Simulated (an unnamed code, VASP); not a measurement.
# Cross-check of CF (twisted fluorographene monolayer on bilayer, 27.80 deg) between VASP and the unnamed code

One calculation is typed for both programs; each brings its own data sets. How far apart do they land? The cell is taken from a series of runs on this material, whose earlier steps may have relaxed, scaled, displaced or heated it; both programs get it as it stands.

Program: the unnamed code. Level of theory: plane waves, with VASP 6.6.1 beside it; PBE with D3(BJ). Results are calculated unless marked as measured.

### Step 1. The starting structure

The cell holds 156 atoms: 78 C and 78 F. Cell: a = 9.374 Å, b = 9.374 Å, c = 31.440 Å, α = 90.0°, β = 90.0°, γ = 120.0°. It derives from CF (fluorographene). As first built, before any earlier steps moved the atoms or strained the cell (in the runner's words): fluorographene (a = 2.6 A) under fluorographene (a = 2.6 A), monolayer on bilayer, commensurate cell of 13 unit cells a layer, twist 27.80 deg; facing atoms 2.85, 2.87 A apart;; flat layers, displaced by a Gaussian of 0.01 A. Vacuum lies along c.

### Step 2. VASP: single point, PBE with D3(BJ)

With cell and atoms fixed, the geometry can't cause a difference; cores, projectors, grids and the points listed under the comparison can.

Lines of VASP's logs that name or quote its potential files are left out.

Contents of INCAR:

```
SYSTEM = CF
PREC = Accurate
ENCUT = 520
EDIFF = 1E-06
NELM = 120
ISMEAR = 0
SIGMA = 0.01
LREAL = Auto
ALGO = Normal
GGA = PE
IVDW = 12
NBANDS = 538
LORBIT = 11
LWAVE = .FALSE.
LCHARG = .FALSE.
ISIF = 2
LASPH = .TRUE.
GGA_COMPAT = .FALSE.
EFERMI = MIDGAP
```

Contents of POSCAR:

```
CF
1.0
    9.3744000000      0.0000000000      0.0000000000
   -4.6872000000      8.1184700000      0.0000000000
    0.0000000000      0.0000000000     31.4400000000
C F
78 78
Direct
    0.1294100000      0.1795900000      0.3137700000
    0.1775600000      0.0481300000      0.2979600000
    0.2044100000      0.4865800000      0.3146400000
    0.2548200000      0.3589600000      0.2979300000
    0.2811500000      0.7938900000      0.3137700000
    0.3325600000      0.6653500000      0.2985500000
    0.3592300000      0.1030100000      0.3134300000
    0.4089900000      0.9742800000      0.2985000000
    0.4357300000      0.4097600000      0.3138300000
    0.4849700000      0.2809500000      0.2982400000
    0.5106500000      0.7166800000      0.3135100000
    0.5629100000      0.5902300000      0.2985000000
    0.5893100000      0.0260100000      0.3134300000
    0.6421300000      0.8968200000      0.2983900000
    0.6671700000      0.3345500000      0.3133600000
    0.7169200000      0.2051800000      0.2978600000
    0.7438500000      0.6423400000      0.3135700000
    0.7948000000      0.5141000000      0.2976900000
    0.8223300000      0.9485100000      0.3129700000
    0.8721200000      0.8198100000      0.2989400000
    0.8991600000      0.2590800000      0.3139900000
    0.9477200000      0.1284600000      0.2986500000
    0.9740000000      0.5632100000      0.3138100000
    0.0243800000      0.4341800000      0.2984400000
    0.0507400000      0.8717600000      0.3133000000
    0.1056700000      0.7459000000      0.2984100000
    0.2569700000      0.3591900000      0.5077600000
    0.3100700000      0.2328000000      0.4921300000
    0.3323900000      0.6679800000      0.5076200000
    0.3836900000      0.5396600000      0.4909200000
[... 120 atom lines left out ...]
    0.2029700000      0.7176300000      0.7457000000
    0.2556700000      0.8964500000      0.6424100000
    0.9733300000      0.4093800000      0.7452900000
    0.0250400000      0.5913800000      0.6421300000
    0.8972100000      0.6420600000      0.7457200000
    0.9498000000      0.8209700000      0.6423600000
```

Contents of KPOINTS:

```
Automatic mesh
0
Gamma
1 1 1
0 0 0
```

PAW data sets: C and F (PBE family, release 64).

Launch:

```
$ export OMP_NUM_THREADS=3
$ mpirun -np 1 vasp_gam
```

Numbers of over 12 decimals in the logs are rounded to 6 here.

The log of the run:

```text
[banner, memory and clock lines left out]
running    1 mpi-ranks, on    1 nodes
[...]
Offloading initialized ...    1 GPUs detected
[...]
LDA part: xc-table for (Slater+PW92), standard interpolation
 POSCAR, INCAR and KPOINTS ok, starting setup
[...]
entering main loop
       N       E                     dE             d eps       ncg     rms          rms(c)
DAV:   1     0.967167491867E+04    0.96717E+04   -0.51702E+05  1132   0.155E+03
DAV:   2    -0.195629905411E+02   -0.96912E+04   -0.93161E+04  1398   0.408E+02
DAV:   3    -0.991843112234E+03   -0.97228E+03   -0.96332E+03  1248   0.137E+02
DAV:   4    -0.101750395177E+04   -0.25661E+02   -0.25545E+02  1304   0.240E+01
[...]
DAV:  24    -0.982977009658E+03   -0.19299E-05   -0.19829E-08   792   0.230E-04    0.151E-04
DAV:  25    -0.982977010998E+03   -0.13395E-05   -0.15451E-08   808   0.216E-04    0.605E-05
DAV:  26    -0.982977011579E+03   -0.58179E-06   -0.64778E-09   800   0.122E-04
   1 F= -.99574031E+03 E0= -.99574031E+03  d E =0.000000E+00
```

From OUTCAR (step 2):

```text
  FREE ENERGIE OF THE ION-ELECTRON SYSTEM (eV)
  ---------------------------------------------------
  free  energy   TOTEN  =      -995.7403082412 eV

  energy  without entropy=     -995.7403082412  energy(sigma->0) =     -995.74030824
```

### Step 3. The unnamed code: single point, PBE with D3(BJ)

The unnamed code runs on its default PAW (the set named soft_2) files.

The same cell, functional and mesh now go to the unnamed code, which takes its cutoff from its data sets.

Contents of input.yaml:

```yaml
crystal:
  lattice:
    - [9.3744, 0.0, 0.0]
    - [-4.6872, 8.11847, 0.0]
    - [0.0, 0.0, 31.44]
  atoms:
    - { symbol: C, position: [0.12941, 0.17959, 0.31377] }
    - { symbol: C, position: [0.17756, 0.04813, 0.29796] }
    - { symbol: F, position: [0.1291, 0.17866, 0.35747] }
    - { symbol: F, position: [0.17952, 0.04968, 0.25493] }
    - { symbol: C, position: [0.20441, 0.48658, 0.31464] }
    - { symbol: C, position: [0.25482, 0.35896, 0.29793] }
    - { symbol: F, position: [0.20419, 0.48725, 0.35743] }
    - { symbol: F, position: [0.25666, 0.35927, 0.25508] }
    - { symbol: C, position: [0.28115, 0.79389, 0.31377] }
    - { symbol: C, position: [0.33256, 0.66535, 0.29855] }
    - { symbol: F, position: [0.28215, 0.79424, 0.35698] }
    - { symbol: F, position: [0.3311, 0.66553, 0.25422] }
    - { symbol: C, position: [0.35923, 0.10301, 0.31343] }
    - { symbol: C, position: [0.40899, 0.97428, 0.2985] }
    - { symbol: F, position: [0.36045, 0.10436, 0.35757] }
    - { symbol: F, position: [0.40938, 0.97563, 0.25446] }
    - { symbol: C, position: [0.43573, 0.40976, 0.31383] }
    - { symbol: C, position: [0.48497, 0.28095, 0.29824] }
    - { symbol: F, position: [0.43547, 0.40889, 0.35775] }
    - { symbol: F, position: [0.48635, 0.28232, 0.25437] }
    - { symbol: C, position: [0.51065, 0.71668, 0.31351] }
    - { symbol: C, position: [0.56291, 0.59023, 0.2985] }
    - { symbol: F, position: [0.51399, 0.72026, 0.35786] }
    - { symbol: F, position: [0.56408, 0.59005, 0.25507] }
    - { symbol: C, position: [0.58931, 0.02601, 0.31343] }
    - { symbol: C, position: [0.64213, 0.89682, 0.29839] }
    - { symbol: F, position: [0.59035, 0.02548, 0.358] }
    - { symbol: F, position: [0.64044, 0.89698, 0.25462] }
    - { symbol: C, position: [0.66717, 0.33455, 0.31336] }
    - { symbol: C, position: [0.71692, 0.20518, 0.29786] }
[... 120 atom lines left out ...]
    - { symbol: F, position: [0.97333, 0.40938, 0.74529] }
    - { symbol: F, position: [0.02504, 0.59138, 0.64213] }
    - { symbol: C, position: [0.90004, 0.64322, 0.70196] }
    - { symbol: C, position: [0.95144, 0.81948, 0.68662] }
    - { symbol: F, position: [0.89721, 0.64206, 0.74572] }
    - { symbol: F, position: [0.9498, 0.82097, 0.64236] }
kpoints:
  mp_grid: { grid: [1, 1, 1] }
hamiltonian:
  xc: pbe
  dispersion: d3bj
scf:
  occupations: { method: fixed }
output:
  forces: true
  populations: true
  dos:
    method: { smearing: { sigma: 0.08 } }
    de: 0.1
    projected:
      site_lists:
        C: [C]
        F: [F]
        layer_1: [0, 1, 2, 3, 4, 5, 6, 7, 8, 9, 10, 11, 12, 13, 14, 15, 16, 17, 18, 19, 20, 21, 22, 23, 24, 25, 26, 27, 28, 29, 30, 31, 32, 33, 34, 35, 36, 37, 38, 39, 40, 41, 42, 43, 44, 45, 46, 47, 48, 49, 50, 51]
        layer_2: [52, 53, 54, 55, 56, 57, 58, 59, 60, 61, 62, 63, 64, 65, 66, 67, 68, 69, 70, 71, 72, 73, 74, 75, 76, 77, 78, 79, 80, 81, 82, 83, 84, 85, 86, 87, 88, 89, 90, 91, 92, 93, 94, 95, 96, 97, 98, 99, 100, 101, 102, 103]
        layer_3: [104, 105, 106, 107, 108, 109, 110, 111, 112, 113, 114, 115, 116, 117, 118, 119, 120, 121, 122, 123, 124, 125, 126, 127, 128, 129, 130, 131, 132, 133, 134, 135, 136, 137, 138, 139, 140, 141, 142, 143, 144, 145, 146, 147, 148, 149, 150, 151, 152, 153, 154, 155]
  eigenvalues: true
  write_density: true
  write_potential: true
  volumetric_format: npy
```

Launch:

```
$ dft run input.yaml --threads 8 --pin off --max-ram 15872MiB --backend cpu --events-out ev --progress --plain --runs-dir out
```

The log of the run:

```text
Engine: dft, x86_64-unknown-linux-gnu
Pseudopotentials: kind: paw
Pseudopotential: C, paw, valence charge 4, recommended cutoff 420 eV (normal), C.paw
Pseudopotential: F, paw, valence charge 7, recommended cutoff 420 eV (normal), F.paw
Functional definition: PBE
  parameter kappa = 0.804
  parameter beta = 0.066725
  exchange = pbe_x(kappa = kappa, mu = beta*pi^2/3)
  correlation = pbe_c(beta = beta)
Crystal: 156 atoms, lattice volume = 2392.766 Å³
Basis set: ecut = 420 eV, 46761 PW (Γ), exchange–correlation on 128×128×432 points (8 copies of the dense FFT grid, shifted against one another)
Bands: 585, of which v1, the nominal top of the filled ones, is band 429 counted from 1 (428 counted from 0)
Symmetry: 1 space group operations
Space group: P1 (ITA 1), of the structure as read, at distance tolerance 1.3e-4 Å
k-points: 1
Non-local potential: C, projectors of the file, l = 0: 2, l = 1: 2, l = 2: 1
Non-local potential: F, projectors of the file, l = 0: 2, l = 1: 2, l = 2: 1
PAW form: soft (Blöchl's): semilocal exchange-correlation on the pseudo side does not see the compensation charge
PAW one-centre angular grid: C, 110 points (default); XC on 64 Gauss nodes
PAW one-centre angular grid: F, 110 points (default); XC on 64 Gauss nodes
Initial density: superposition of atomic densities (neutral atoms: chi_scale 0, normalization atom), corrected by the library's trained network
Initial wavefunctions: pseudopotential atomic-orbital guess
Functional: x = pbe(κ = 0.804, μ = 0.219515), c = pbe(β = 0.066725)
SCF iter   1: F=—  HF=-82548.232929 eV  |F-HF|=—  |Δ(HF+E_count)|=         —  Δρ=7.00e-3  dr2=5.02e-1  ethr=1.77e-3  ⟨swp⟩=6.0  Hψ=2405  notcnv=0  defer=153
preconditioner: auto → Resta (q_TF=auto, 2.300 Å⁻¹)  ε∞=2.5  [insulator: Δε(μ)=3.017 eV  Ē_g=18.177 eV  n_scr=496 (ndim 8)  ℏωp=22.2 eV  f_vac=0.474  ε∞_Penn≈2.5  vacuum switching on, ρ_ref=2.4e-2 e/Å³]
SCF iter   2: F=—  HF=-82548.146631 eV  |F-HF|=—  |Δ(HF+E_count)|=   8.63e-2  Δρ=3.17e-3  dr2=1.22e-1  ethr=5.85e-5  ⟨swp⟩=2.0  Hψ=1104  notcnv=0  defer=154
SCF iter   3: F=—  HF=-82548.141655 eV  |F-HF|=—  |Δ(HF+E_count)|=   4.98e-3  Δρ=9.87e-4  dr2=2.09e-2  ethr=1.42e-5  ⟨swp⟩=3.0  Hψ=736  notcnv=0  defer=154
SCF iter   4: F=—  HF=-82548.139063 eV  |F-HF|=—  |Δ(HF+E_count)|=   2.59e-3  Δρ=2.86e-4  dr2=1.17e-3  ethr=2.43e-6  ⟨swp⟩=2.0  Hψ=864  notcnv=0  defer=154
SCF iter   5: F=—  HF=-82548.139343 eV  |F-HF|=—  |Δ(HF+E_count)|=   2.80e-4  Δρ=1.38e-4  dr2=2.84e-4  ethr=1.36e-7  ⟨swp⟩=2.0  Hψ=867  notcnv=0  defer=154
SCF iter   6: F=—  HF=-82548.139267 eV  |F-HF|=—  |Δ(HF+E_count)|=   7.55e-5  Δρ=2.62e-5  dr2=1.62e-5  ethr=3.31e-8  ⟨swp⟩=2.0  Hψ=867  notcnv=0  defer=153
SCF iter   7: F=—  HF=-82548.142997 eV  |F-HF|=—  |Δ(HF+E_count)|=   3.73e-3  Δρ=9.45e-6  dr2=1.16e-6  ethr=1.89e-9  ⟨swp⟩=2.0  Hψ=1013  notcnv=0  defer=153
SCF iter   8: F=—  HF=-82548.143000 eV  |F-HF|=—  |Δ(HF+E_count)|=   3.13e-6  Δρ=3.21e-6  dr2=1.61e-7  ethr=1.35e-10  ⟨swp⟩=2.0  Hψ=815  notcnv=0  defer=153
SCF iter   9: F=-82548.143000 eV  HF=-82548.143000 eV  |F-HF|=4.37e-11  |Δ(HF+E_count)|=   3.90e-8  Δρ=9.42e-7  dr2=1.43e-8  ethr=1.17e-11  ⟨swp⟩=26.0  Hψ=5897  notcnv=0
SCF 1 converged in 9 iterations: F = -82548.143000 eV  dr2 = 1.43e-8
  greatest PAW one-centre occupation: 0.934 electrons in one spin orbital (limit 2), on the F atom at site 10 (counted from 0), in its partial waves of l = 0
SCF converged after 9 iterations
Free energy (F): -82548.143000 eV
Harris-Foulkes:  -82548.143000 eV  (|F-HF|=4.37e-11)
Internal energy: -82548.143000 eV  (E = F + TS)
E sigma→0 (E₀):  -82548.143000 eV
Fermi energy:    -0.746365 eV
--- Per-component energies (eV) ---
  E_band       = -8949.042758
  E_kinetic    = 23054.786389
  E_local      = -915874.311482  (includes V_loc(G=0)·N_el)
  E_nonlocal   = 7779.601199
  E_hartree    = 447132.875791
  E_xc         = -9907.020612
  E_vxc        = -12542.585433  (∫ρ·V_xc dr)
  E_paw        = -23347.802602  (= ΣΔE_a)
  E_vpaw       = -5632.461419  (= ΣTr[D̂ρ^β])
  E_aug_tail   = 0.161350  (compensation charges beyond the density's cutoff)
  E_ewald      = 388626.331310
  E_disp       = -12.764343  (pairwise vdW)
  E_smearing   = -0.000000  (= −TS)
  E_closure    = -0.000000  (closes the sum)
  Σ components = -82548.143000   (vs F -82548.143000, Δ=0.00e0)
--- Forces (eV/Å), atoms counted from 1 ---
  atom   1  C     -0.52826791    -0.33643857     0.17446766
  atom   2  C      0.07309398     0.97746605     0.43230088
  atom   3  F      0.03719045     0.08954427    -0.09605865
  atom   4  F     -0.09012603    -0.05425602    -0.69901418
  atom   5  C     -0.13772448    -0.03150020    -1.04623903
  atom   6  C      0.64040375    -0.10152891     0.91406217
  atom   7  F      0.06405324    -0.05200808     0.74742010
  atom   8  F     -0.13370536     0.03239520    -0.72465114
[...]
--- Löwdin populations: 156 sites ---
  site symbol       q [e]
     0      C      3.7127
     1      C      3.7027
     2      F      7.2164
     3      F      7.2086
     4      C      3.7041
     5      C      3.7077
     6      F      7.2005
     7      F      7.2039
     8      C      3.7019
     9      C      3.7117
    10      F      7.2101
    11      F      7.2242
    12      C      3.7096
    13      C      3.7075
    14      F      7.2221
    15      F      7.2230
    16      C      3.7125
    17      C      3.7071
    18      F      7.2189
    19      F      7.2212
    20      C      3.7089
    21      C      3.7030
    22      F      7.2239
    23      F      7.2153
[...]
148      C      3.7037
   149      C      3.7111
   150      F      7.2151
   151      F      7.2223
   152      C      3.7061
   153      C      3.7100
   154      F      7.2149
   155      F      7.2250
  spilling = 0.006742 (of n_electrons = 858.000000)
```

Run time: 13 s. Hardware: 8 threads of AMD EPYC 9R45 (Zen 5), shared host; peak memory 3.6 GiB.

### Step 4. Differences

Known differences besides the potentials themselves: fixed occupations in the unnamed code, narrow Gaussian smearing in VASP; the cutoff is 420 eV in the unnamed code and 520 eV in VASP (PREC = Accurate, projectors in real space). Total energies have different zeros and are not compared.

The two programs side by side:

```
              quantity  unnamed  VASP  difference
gap on the k mesh (eV)   2.954  2.910      +0.044
```

Forces on 10 of the 156 atoms, those with the largest forces and the largest differences (eV/Å; atoms numbered as in POSCAR):

```
atom         unnamed x, y, z            VASP x, y, z
  C3  -0.138, -0.032, -1.046  -0.135, -0.035, -1.433
  C4    0.640, -0.102, 0.914    0.638, -0.098, 1.293
 C19    -0.633, 0.092, 1.562    -0.625, 0.092, 1.278
 C32   -0.344, 0.605, -1.172   -0.341, 0.609, -0.884
 C38   -0.131, 0.978, -0.909   -0.138, 0.979, -0.609
 C53   -0.013, 1.482, -0.216   -0.015, 1.469, -0.562
 C78   -1.291, 0.567, -0.822   -1.294, 0.566, -0.516
 F81    0.064, -0.052, 0.747    0.063, -0.051, 1.185
 F82   -0.134, 0.032, -0.725   -0.129, 0.032, -1.156
F146   0.063, -0.021, -0.608   0.061, -0.017, -1.036
```

The forces differ by 206 meV/Å r.m.s., which is 49.9 % of the r.m.s. force of 0.412 eV/Å (both taken over all components). A gap on the mesh is an upper bound, since the band edges may lie between its points. Where the cell holds vacuum, a pressure given here is an average over it and none of the material.

### Step 5. What came out

```json
{
  "r.m.s. force difference (single point, PBE with D3(BJ))": "50 % of the r.m.s. force",
  "difference in gap on the k mesh (single point, PBE with D3(BJ))": "0.044 eV"
}
```

**Reading.** The r.m.s. force difference is 50 % of the r.m.s. force (single point, PBE with D3(BJ)), beyond the 3 % picked in this series as the mark of a large difference. What causes the difference of the single point, PBE with D3(BJ) pair stays open here. Such differences can come from data sets, numerical settings and the points named under the comparisons, not from the functional's error against experiment.

[Lines on the potential files, build, host, timing and source positions are cut from VASP's logs without a mark.]

[Logs are printed without paths, hosts, clocks, repeated set-up lines and the standing remarks that a program may print on its own settings, such as how far it seeks lower states.]

[Hosts, paths, dates, database ids (printed as entryN), source tags and the programs' standing remarks are cut or masked in the printed files.]

[VASP runs that did not converge can be left out without a line of their own.]
